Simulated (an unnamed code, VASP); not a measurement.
# Ti3N2F2 (Ti3N2F2 MXene sheet): VASP beside the unnamed code

Aim: how closely do two programs agree when they are given the same cell, functional and k mesh? Of the first pair: The structure shown is the end of the unnamed-code relaxation below.

Method: plane waves, with VASP 6.6.1 beside it; PBE, in the unnamed code.

**1. The starting structure**

The cell holds 7 atoms: 2 F, 3 Ti and 2 N. Its edges and angles: a = 3.010 Å, b = 3.010 Å, c = 38.300 Å, α = 90.0°, β = 90.0°, γ = 120.0°. It derives from Ti3N2F2. Vacuum lies along c. The height across the vacuum is the one that the program set for its solve, not the one typed.

Coordinates:

```cif
data_structure
_symmetry_space_group_name_H-M 'P 1'
_symmetry_Int_Tables_number 1
_cell_length_a 3.0097
_cell_length_b 3.0097
_cell_length_c 38.3003
_cell_angle_alpha 90.000
_cell_angle_beta 90.000
_cell_angle_gamma 120.000
_cell_volume 300.45
loop_
_atom_site_label
_atom_site_type_symbol
_atom_site_fract_x
_atom_site_fract_y
_atom_site_fract_z
_atom_site_occupancy
F1 F 0.00000 0.00000 0.16253 1
F2 F 0.00000 0.00000 0.35183 1
Ti3 Ti 0.33333 0.66667 0.19558 1
Ti4 Ti 0.00000 0.00000 0.25718 1
Ti5 Ti 0.66667 0.33333 0.31878 1
N6 N 0.66667 0.33333 0.22455 1
N7 N 0.33333 0.66667 0.28980 1
```

**2. The unnamed code: relaxation, PBE**

The unnamed code runs on its default PAW (the set named soft_2) files.

This run makes the geometry at which the two programs are then compared.

input.yaml reads:

```yaml
crystal:
  lattice:
    - [3.0096681958, 0.0, 0.0]
    - [-1.5048340979, 2.6064491145, 0.0]
    - [0.0, 0.0, 37.199999888]
  atoms:
    - { symbol: F, position: [0.0, 0.0, 0.1673368099] }
    - { symbol: Ti, position: [0.3333333333, 0.6666666667, 0.2013661106] }
    - { symbol: "N", position: [0.6666666667, 0.3333333333, 0.2311956014] }
    - { symbol: Ti, position: [0.0, 0.0, 0.264784947] }
    - { symbol: "N", position: [0.3333333333, 0.6666666667, 0.2983742927] }
    - { symbol: Ti, position: [0.6666666667, 0.3333333333, 0.3282037834] }
    - { symbol: F, position: [0.0, 0.0, 0.3622330842] }
  periodic: [true, true, false]
kpoints:
  mp_grid: { grid: [9, 9, 1] }
hamiltonian:
  xc: pbe
scf:
  occupations: { method: gaussian, width: 0.1 }
output:
  forces: true
  stress: true
  eigenvalues: true
relax:
  adjacent_minimum: "off"
  f_tol: 0.005
  max_steps: 80
  cell: { stress_2d_tol: 0.02 }
```

Command:

```console
> dft run input.yaml --threads 4 --pin off --max-ram 16384MiB --backend cpu --events-out ev --progress --plain --runs-dir out
```

Numbers of over 12 decimals in the logs are rounded to 6 here.

Log:

```text
Warning: crystal.periodic: the lattice vector that does not repeat stood 0.000° off the slab's normal, 37.200 Å along it as the deck builds it. The run solves the slab on a vector along the normal, 38.300 Å long, with every atom where it was (on the deck's vector they left 29.95 Å outside them, and the widest stretch free of ions among them is 1.27 Å). A fractional position that the run reports is one of the run's ce [...]
crystal.periodic: the lattice vector that does not repeat stood 0.000° off the slab's normal, 37.200 Å along it as the deck builds it. The run solves the slab on a vector along the normal, 38.300 Å long, with every atom where it was (on the deck's vector they left 29.95 Å outside them, and the widest stretch free of ions among them is 1.27 Å). A fractional position that the run reports is one of the run's cell, which [...]
Engine: dft, aarch64-unknown-linux-gnu
Pseudopotentials: kind: paw
Pseudopotential: F, paw, valence charge 7, recommended cutoff 420 eV (normal), F.paw
Pseudopotential: Ti, paw, valence charge 12, recommended cutoff 420 eV (normal), Ti.paw
Pseudopotential: N, paw, valence charge 5, recommended cutoff 420 eV (normal), N.paw
Functional definition: PBE
  parameter kappa = 0.804
  parameter beta = 0.066725
  exchange = pbe_x(kappa = kappa, mu = beta*pi^2/3)
  correlation = pbe_c(beta = beta)
Crystal: 7 atoms, lattice volume = 300.448 Å³
Basis set: ecut = 420 eV, 5649 PW (Γ), exchange–correlation on 48×48×540 points (8 copies of the dense FFT grid, shifted against one another)
Bands: 37, of which v1, the nominal top of the filled ones, is band 30 counted from 1 (29 counted from 0)
Symmetry: 12 space group operations
Space group: P-3m1 (ITA 164), of the structure as read, at distance tolerance 6.7e-5 Å
k-points: 12 of 81
Non-local potential: F, projectors of the file, l = 0: 2, l = 1: 2, l = 2: 1
Non-local potential: Ti, projectors of the file, l = 0: 3, l = 1: 2, l = 2: 3, l = 3: 1
Non-local potential: N, projectors of the file, l = 0: 2, l = 1: 2, l = 2: 1
PAW form: soft (Blöchl's): semilocal exchange-correlation on the pseudo side does not see the compensation charge
PAW one-centre angular grid: F, 110 points (default); XC on 64 Gauss nodes
PAW one-centre angular grid: Ti, 590 points (default); XC on 64 Gauss nodes
PAW one-centre angular grid: N, 110 points (default); XC on 64 Gauss nodes
[...]
Functional: x = pbe(κ = 0.804, μ = 0.219515), c = pbe(β = 0.066725)
SCF iter   1: F=—  HF=-9893.716586 eV  |F-HF|=—  |Δ(HF+E_count)|=         —  Δρ=2.94e-3  dr2=1.93e-2  ethr=1.77e-3  ⟨swp⟩=9.7  Hψ=2665  notcnv=0
preconditioner: auto → LDOS  [metal: Δε(μ)=0.100 eV  Ē_g=8.182 eV  σ=0.100 eV  W_gap=0.48  n_scr=24 (ndim 8)  ℏωp=12.1 eV  f_vac=0.748  D(μ)=2.95/eV (n_scr^D=16)  β→1.0]
SCF iter   2: F=—  HF=-9893.716065 eV  |F-HF|=—  |Δ(HF+E_count)|=   5.21e-4  Δρ=1.86e-3  dr2=7.79e-3  ethr=3.22e-5  ⟨swp⟩=3.5  Hψ=1220  notcnv=0  defer=13
SCF iter   3: F=—  HF=-9893.713624 eV  |F-HF|=—  |Δ(HF+E_count)|=   2.44e-3  Δρ=3.42e-4  dr2=5.39e-4  ethr=1.30e-5  ⟨swp⟩=3.2  Hψ=1010  notcnv=0  defer=13
SCF iter   4: F=—  HF=-9893.713635 eV  |F-HF|=—  |Δ(HF+E_count)|=   1.11e-5  Δρ=6.39e-5  dr2=1.22e-5  ethr=8.98e-7  ⟨swp⟩=2.8  Hψ=716  notcnv=0  defer=13
SCF iter   5: F=—  HF=-9893.713683 eV  |F-HF|=—  |Δ(HF+E_count)|=   4.80e-5  Δρ=2.77e-5  dr2=2.68e-6  ethr=2.03e-8  ⟨swp⟩=3.2  Hψ=989  notcnv=0  defer=10
SCF iter   6: F=—  HF=-9893.713684 eV  |F-HF|=—  |Δ(HF+E_count)|=   8.06e-7  Δρ=1.06e-5  dr2=2.94e-7  ethr=4.46e-9  ⟨swp⟩=3.7  Hψ=1049  notcnv=0  defer=8
iter 7 did not close the SCF: its close was put off until two iterations running show no level that it waits for move by more than its bar (scf_convergence_deferred on its scf_iter line)
SCF iter   7: F=-9893.713684 eV  HF=-9893.713684 eV  |F-HF|=8.42e-8  |Δ(HF+E_count)|=   4.80e-7  Δρ=3.12e-6  dr2=2.58e-8  ethr=1.67e-10  ⟨swp⟩=15.2  Hψ=2681  notcnv=0
iter 8 did not close the SCF: its close was put off until two iterations running show no level that it waits for move by more than its bar (scf_convergence_deferred on its scf_iter line)
SCF iter   8: F=-9893.713684 eV  HF=-9893.713684 eV  |F-HF|=8.19e-9  |Δ(HF+E_count)|=   9.30e-8  Δρ=6.69e-7  dr2=1.00e-9  ethr=4.30e-11  ⟨swp⟩=4.5  Hψ=1891  notcnv=0
SCF iter   9: F=-9893.713684 eV  HF=-9893.713684 eV  |F-HF|=7.59e-10  |Δ(HF+E_count)|=   7.89e-9  Δρ=2.43e-7  dr2=1.30e-10  ethr=1.67e-12  ⟨swp⟩=3.0  Hψ=1591  notcnv=0
SCF 1 converged in 9 iterations: F = -9893.713684 eV  dr2 = 1.30e-10
  greatest PAW one-centre occupation: 0.999 electrons in one spin orbital (limit 2), on the Ti atom at site 3 (counted from 0), in its partial waves of l = 0
relax step   1: F+E_penalty+E_count = -9893.71368432 eV  Δ(F+E_penalty+E_count) = +0.000e0 eV  max|allowed force component| = 1.057e-4 eV/Å  Δτ_max = 0.0000 Å  P = +0.001 N/m  Ω = 300.448 Å³  fix = [c, alpha, beta]  reactions: c +0.000 N/m  (9 SCF iters, dr2 threshold 1.00e-7 eV, accepted)
Initial density: handed on by an earlier stage of this run
Initial wavefunctions: pseudopotential atomic-orbital guess (no wavefunctions were taken with the density)
iter 1 solved again at ethr=1.08e-7 eV; its pass at ethr=3.10e-3 eV (dr2=6.46e-5 eV) is discarded
SCF iter   1: F=—  HF=-9893.713650 eV  |F-HF|=—  |Δ(HF+E_count)|=         —  Δρ=1.51e-6  dr2=5.63e-9  ethr=1.08e-7  ⟨swp⟩=8.0  Hψ=4883  notcnv=0
eigensolver tolerance schedule: the retry pair's looser diagonalisation over-reported the residual by 11477.82 of it (diagonalisation noise at 0.66 of the residual, at the tolerance the schedule requests for it); recorded, not acted on — ethr = c·dr2/N_el stays at c = 1.0e-1
preconditioner: auto → LDOS  [metal: Δε(μ)=0.093 eV  Ē_g=8.153 eV  σ=0.100 eV  W_gap=0.45  n_scr=24 (ndim 8)  ℏωp=12.1 eV  f_vac=0.748  D(μ)=3.08/eV (n_scr^D=16)  β→1.0]
SCF iter   2: F=—  HF=-9893.713684 eV  |F-HF|=—  |Δ(HF+E_count)|=   3.46e-5  Δρ=2.53e-6  dr2=1.59e-8  ethr=9.38e-12  ⟨swp⟩=6.8  Hψ=1939  notcnv=0
SCF iter   3: F=—  HF=-9893.713684 eV  |F-HF|=—  |Δ(HF+E_count)|=   1.30e-9  Δρ=8.59e-7  dr2=1.92e-9  ethr=9.38e-12  ⟨swp⟩=2.8  Hψ=718  notcnv=0
SCF iter   4: F=—  HF=-9893.713684 eV  |F-HF|=—  |Δ(HF+E_count)|=  1.76e-10  Δρ=6.46e-7  dr2=1.04e-9  ethr=3.21e-12  ⟨swp⟩=2.0  Hψ=635  notcnv=0
SCF iter   5: F=—  HF=-9893.713684 eV  |F-HF|=—  |Δ(HF+E_count)|=  1.89e-10  Δρ=2.39e-7  dr2=1.28e-10  ethr=1.73e-12  ⟨swp⟩=2.3  Hψ=671  notcnv=0
SCF iter   6: F=—  HF=-9893.713684 eV  |F-HF|=—  |Δ(HF+E_count)|=  9.28e-11  Δρ=5.47e-8  dr2=5.42e-12  ethr=1.00e-12  ⟨swp⟩=2.4  Hψ=693  notcnv=0
SCF iter   7: F=-9893.713684 eV  HF=-9893.713684 eV  |F-HF|=1.44e-10  |Δ(HF+E_count)|=  7.64e-11  Δρ=3.77e-8  dr2=3.73e-12  ethr=1.00e-12  ⟨swp⟩=12.7  Hψ=3017  notcnv=0
SCF 2 converged in 7 iterations: F = -9893.713684 eV  dr2 = 3.73e-12
relax step   2: F+E_penalty+E_count = -9893.71368432 eV  Δ(F+E_penalty+E_count) = +1.346e-10 eV  max|allowed force component| = 1.026e-4 eV/Å  Δτ_max = 0.0000 Å  P = +0.001 N/m  Ω = 300.448 Å³  fix = [c, alpha, beta]  reactions: c +0.000 N/m  stress off target by 1.32e-3 N/m on what of the cell is left free  SCF on the basis re-selected at this cell (its energy is not comparable with the rows above)  (7 SCF iters)
basis re-selected at this cell: Δ(F+E_penalty+E_count) = +1.346e-10 eV, ΔP = -0.000 N/m vs the last step (what re-selecting the basis moved, of the pressure what is left beyond the Pulay correction that the steps carried, after the strain that the cell walked since its last selection, with what the two solves' SCF thresholds leave and, on support functions, any second-order correction that the steps lacked; it is no  [...]
SCF converged after 7 iterations
Free energy (F): -9893.713684 eV
Harris-Foulkes:  -9893.713684 eV  (|F-HF|=1.44e-10)
Internal energy: -9893.698288 eV  (E = F + TS)
E sigma→0 (E₀):  -9893.705986 eV
Entropy (-TS):   -0.015396 eV (-2.199 meV/atom)
Fermi energy:    -4.299364 eV
--- Per-component energies (eV) ---
  E_band       = -1549.958035
  E_kinetic    = 1500.184471
  E_local      = -286579.770969  (includes V_loc(G=0)·N_el)
  E_nonlocal   = 259.154129
  E_hartree    = 142340.688315
  E_xc         = -576.842798
  E_vxc        = -729.676891  (∫ρ·V_xc dr)
  E_paw        = -3797.415273  (= ΣΔE_a)
  E_vpaw       = -681.230055  (= ΣTr[D̂ρ^β])
  E_aug_tail   = 0.004601  (compensation charges beyond the density's cutoff)
  E_ewald      = 136960.299235
  E_smearing   = -0.015396  (= −TS)
  E_closure    = 0.000000  (closes the sum)
  Σ components = -9893.713684   (vs F -9893.713684, Δ=0.00e0)
--- Forces (eV/Å), atoms counted from 1 ---
  atom   1  F      0.00000000     0.00000000    -0.00007886
  atom   2  Ti    -0.00000000    -0.00000000     0.00009501
  atom   3  N     -0.00000000     0.00000000    -0.00010262
  atom   4  Ti     0.00000000    -0.00000000     0.00000000
  atom   5  N     -0.00000000    -0.00000000     0.00010262
  atom   6  Ti    -0.00000000     0.00000000    -0.00009501
  atom   7  F      0.00000000    -0.00000000     0.00007886
  max |Σ_I F_I| component: 5.55e-17 eV/Å
--- 2D stress c σ (N/m, compression-positive) ---
        0.001316      -0.000000       0.000000
       -0.000000       0.001316       0.000000
        0.000000       0.000000       0.000000
  P = ½ c Tr σ = 0.0013 N/m
--- Band table (eV; the first three rows and the last of 12) ---
  k-point 0: bands = [... 26 lower, -8.1949, -8.1949, -4.9568, -4.9568, -4.8536, -4.0820, -4.0820, -3.6497, ... 3 higher]
  k-point 1: bands = [... 26 lower, -8.6628, -8.3548, -5.2925, -4.7361, -4.6878, -4.1789, -3.9536, -3.7769, ... 3 higher]
  k-point 2: bands = [... 26 lower, -8.9307, -8.6259, -5.9970, -4.4578, -4.1759, -4.1704, -3.6956, -3.6039, ... 3 higher]
  k-point 11: bands = [... 26 lower, -9.6346, -9.6346, -4.2231, -4.2231, -4.0556, -3.5919, -3.5218, -3.5218, ... 3 higher]
--- Relaxed structure (1 steps of the walk, 1 accepted, 1 SCFs on fresh bases) ---
  F+E_penalty+E_count = -9893.71368432 eV   max|allowed force component| = 1.026e-4 eV/Å   (the final SCF, on the basis selected at the relaxed cell)
  cell:  # Å, volume = 300.4484 Å³
    - [3.009668, 0.0, 0.0]
    - [-1.504834, 2.606449, 0.0]
    - [0.0, 0.0, 38.300283]
  atoms:
    - { symbol: F, position: [0.0, 0.0, 0.162530] }
    - { symbol: Ti, position: [0.333333, 0.666667, 0.195581] }
    - { symbol: N, position: [0.666667, 0.333333, 0.224554] }
    - { symbol: Ti, position: [0.0, 0.0, 0.257178] }
    - { symbol: N, position: [0.333333, 0.666667, 0.289803] }
    - { symbol: Ti, position: [0.666667, 0.333333, 0.318775] }
    - { symbol: F, position: [0.0, 0.0, 0.351827] }
```

Elapsed: 6.1 s, on 4 threads of Arm Neoverse V2, shared host; peak memory 0.74 GiB.

Reading the cycles: dr2 is the Hartree energy of the density residual (eV), the measure of convergence; HF is the Harris–Foulkes estimate of the energy, which meets the free energy F at convergence.

(Part 1 of 3 ends here.)

[Lines on the potential files, build, host, timing and source positions are cut from VASP's logs without a mark.]

[Logs are printed without paths, hosts, clocks, repeated set-up lines and the standing remarks that a program may print on its own settings, such as how far it seeks lower states.]

[Hosts, paths, dates, database ids (printed as entryN), source tags and the programs' standing remarks are cut or masked in the printed files.]

[VASP runs that did not converge can be left out without a line of their own.]
